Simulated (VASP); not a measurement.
A convergence study with VASP on MnO$_{2}$ (space group P4_2/mnm): one setting is varied, all else stays as given below, so the limit is that of these other settings. Each run relaxes cell and ions from the cell shown. The basis is that of the starting cell, so low cut-offs carry a Pulay error.

```
CELL_PARAMETERS angstrom
      4.37800     0.00000     0.00000
      0.00000     4.37800     0.00000
      0.00000     0.00000     2.85565
ATOMIC_POSITIONS crystal
  Mn 0.00000 0.00000 0.00000
  Mn 0.50000 0.50000 0.50000
  O  0.30500 0.30500 0.00000
  O  0.80500 0.19500 0.50000
  O  0.19500 0.80500 0.50000
  O  0.69500 0.69500 0.00000
```
Starting moments (μB, in the order of the record's atoms Mn Mn O O O O): 3.0 -3.0 0.0 0.0 0.0 0.0.

Level of theory: LDA (Ceperley-Alder, Perdew-Zunger), VASP's LDA PAW potentials (set 64) (plane waves; VASP 6.6.1). The tightest run used: 800 eV cut-off, 6×6×9 Γ-centred mesh, Fermi-Dirac smearing of 0.010 eV, potentials Mn_pv O.

Q: The settings run are ENCUT = 280; ENCUT = 340; ENCUT = 400; ENCUT = 480; ENCUT = 600; ENCUT = 800. From which on does the relaxed volume stay within 0.1 Å³/atom of the tightest run?

A: From ENCUT = 480 on: it is off by 0.006 there and by no more than 0.1 in any finer run, while ENCUT = 400 is off by 0.154.
| setting | relaxed volume (Å³/atom) | E (eV/atom) | plane waves | difference judged (Å³/atom) |
|---|---|---|---|---|
| ENCUT = 280 | 7.629 | -9.4096 | 600 | 1.081 |
| ENCUT = 340 | 8.225 | -9.0187 | 792 | 0.486 |
| ENCUT = 400 | 8.556 | -8.9109 | 1012 | 0.154 |
| ENCUT = 480 | 8.704 | -8.8789 | 1322 | 0.006 |
| ENCUT = 600 | 8.697 | -8.8803 | 1859 | 0.013 |
| ENCUT = 800 | 8.711 | -8.8822 | 2860 | 0.000 |

Left out are rungs that failed or repeat a setting and relaxations that didn't move; long series are thinned to 24 rows.

The structure is a typed MnO2 crystal (space group no. 136). The spin order is the one that the start imposed; others were not tried in this run.
